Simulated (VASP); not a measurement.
```
ZrO2
1.0
    5.23027     0.00000     0.00000
    0.00000     5.30549     0.00000
   -0.88680     0.00000     5.33538
Zr O
4 8
Direct
  0.72369   0.95785   0.79040
  0.27631   0.04215   0.20960
  0.27631   0.45785   0.70960
  0.72369   0.54215   0.29040
  0.06921   0.16629   0.84383
  0.93079   0.83371   0.15617
  0.93079   0.66629   0.65617
  0.06921   0.33371   0.34383
  0.55070   0.25742   0.02140
  0.44930   0.74258   0.97860
  0.44930   0.75742   0.47860
  0.55070   0.24258   0.52140
```

Computed with PBE GGA, VASP's PBE PAW potentials (set 64) (plane waves; VASP 6.6.1). Settings: 400 eV cut-off, 4×4×3 Γ-centred mesh, Gaussian smearing of 0.010 eV, potentials Zr_sv O.

At this cut-off the stress carries a Pulay error, which pulls relaxed volumes low. Energy and stress use the plane-wave basis of the starting cell.

Problem. The ions, cell shape and volume are relaxed. Predict the relaxed structure.

Solution. 
```
ZrO2
1.0
    5.14401     0.00000    -0.00013
    0.00000     5.23188     0.00000
   -0.87231     0.00000     5.25053
Zr O
4 8
Direct
  0.72322   0.95755   0.79012
  0.27678   0.04245   0.20988
  0.27678   0.45755   0.70988
  0.72322   0.54245   0.29012
  0.07001   0.16414   0.84132
  0.92999   0.83586   0.15868
  0.92999   0.66414   0.65868
  0.07001   0.33586   0.34132
  0.55194   0.25771   0.02099
  0.44806   0.74229   0.97901
  0.44806   0.75771   0.47901
  0.55194   0.24229   0.52099
```
Space group P2_1/c (14), at a tolerance of 0.03 Å.

Problem. How do energy and volume change from the first to the last step?

Solution. The energy (σ→0) changes by -19.9 meV/atom and the volume by -4.6 %, in 27 ionic steps.

```
step  E(σ→0) (eV)  max force (eV/Å)  pressure (GPa)  volume (Å³)
----  -----------  ----------------  --------------  -----------
1       -115.2014             0.222          -11.21       148.05
2       -114.5459             1.141           26.07       130.31
3       -115.4359             0.175           -0.42       141.81
4       -115.4361             0.186           -0.12       141.66
5       -115.4360             0.195            0.12       141.53
6       -115.4377             0.146            0.28       141.28
7       -115.4386             0.047            0.21       141.37
8       -115.4391             0.019           -0.30       141.62
9       -115.4391             0.022           -0.26       141.59
10      -115.4395             0.030            0.00       141.44
11      -115.4395             0.025           -0.02       141.45
12      -115.4395             0.013            0.03       141.41
13      -115.4395             0.014            0.03       141.40
14      -115.4396             0.012            0.01       141.41
15      -115.4397             0.011           -0.07       141.44
16      -115.4397             0.011           -0.02       141.41
17      -115.4397             0.014            0.10       141.35
18      -115.4397             0.014            0.10       141.34
19      -115.4398             0.015            0.10       141.34
20      -115.4398             0.019            0.09       141.32
21      -115.4399             0.015            0.01       141.36
22      -115.4399             0.015           -0.14       141.43
23      -115.4400             0.013           -0.14       141.42
24      -115.4401             0.009           -0.12       141.40
25      -115.4401             0.015           -0.06       141.35
26      -115.4402             0.012           -0.08       141.37
27      -115.4402             0.008            0.03       141.31
```

The starting cell is a scaled copy of a computed database's entry for monoclinic ZrO2 (baddeleyite), so part of the volume change undoes that scaling. Symmetry was kept, so distortions that lower it aren't found. The run is one of a series of settings (EDIFFG = -0.01, IBRION = 2, ISIF = 3, NSW = 50 against the base run), some of them coarse on purpose.
